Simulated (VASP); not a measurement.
# Na$_{3}$Sb in VASP 6.6.1, single-point calculation

INCAR

```
LCHARG = .FALSE.
PREC = Accurate
EDIFF = 1E-7
ISMEAR = 1
ISIF = 2
NBANDS = 21
IBRION = -1
LREAL = .FALSE.
LWAVE = .FALSE.
NELM = 120
LASPH = .TRUE.
GGA = PE
SIGMA = 0.1
NSW = 0
ENCUT = 520
```

KPOINTS

```
KPOINTS created by Atomic Simulation Environment
0
Gamma
6 6 6
0 0 0
```

POSCAR

```
Na Sb
 1.0000000000000000
     0.0000000000000000    3.7308466765345996    3.7308466765345996
     3.7308466765345996   -0.0000000000000000    3.7308466765345996
     3.7308466765345996    3.7308466765345996   -0.0000000000000000
 Na  Sb
   3   1
Cartesian
  1.8654233382673002  1.8654233382673002  1.8654233382673002
  5.5962700148018998  5.5962700148018989  5.5962700148018989
  3.7308466765346004  3.7308466765346004  3.7308466765346004
 -0.0000000000000000  0.0000000000000000 -0.0000000000000000
```

The recommended PBE PAW datasets give the neutral cell 26 valence electrons.

Command

```
mpirun -np 1 vasp_std
```

Q: How does this run end, and what does it give?

A: It converged. Results: gap between bands v and c on the k mesh 0.50 eV; least direct gap on the k mesh 0.50 eV; pressure 0.7 GPa. Band v is the last that the valence electrons fill when counted band by band, and c is the next.

OSZICAR

```
N       E                     dE             d eps       ncg     rms          rms(c)
DAV:   1     0.207546460439E+03    0.20755E+03   -0.13329E+04   680   0.126E+03
DAV:   2     0.288919386602E+01   -0.20466E+03   -0.20032E+03   697   0.347E+02
DAV:   3    -0.988315112359E+01   -0.12772E+02   -0.12692E+02   772   0.997E+01
DAV:   4    -0.101705830743E+02   -0.28743E+00   -0.28722E+00   767   0.147E+01
DAV:   5    -0.101793571660E+02   -0.87741E-02   -0.87739E-02   855   0.263E+00    0.281E+00
DAV:   6    -0.980707495901E+01    0.37228E+00   -0.58601E-01   743   0.528E+00    0.143E+00
DAV:   7    -0.973735989140E+01    0.69715E-01   -0.29810E-01   787   0.214E+00    0.689E-01
DAV:   8    -0.973422337639E+01    0.31365E-02   -0.19153E-02   692   0.110E+00    0.103E-01
DAV:   9    -0.973390385080E+01    0.31953E-03   -0.16668E-03   773   0.349E-01    0.319E-02
DAV:  10    -0.973391808712E+01   -0.14236E-04   -0.12478E-04   785   0.848E-02    0.351E-02
DAV:  11    -0.973391838327E+01   -0.29615E-06   -0.11801E-05   747   0.210E-02    0.289E-03
DAV:  12    -0.973391789391E+01    0.48936E-06   -0.32225E-06   900   0.197E-02    0.191E-03
DAV:  13    -0.973391793781E+01   -0.43901E-07   -0.22574E-07   619   0.258E-03
   1 F= -.97339179E+01 E0= -.97343325E+01  d E =0.124371E-02
```

On sound settings PBE gives a gap of 0.50 eV on its mesh and a pressure of 0.7 GPa for the intended cell.

Cost: the VASP run behind this (4 atoms in its input) took 30 s (wall time) on one MPI rank of Intel Xeon Platinum 8488C. The host was shared with other jobs.
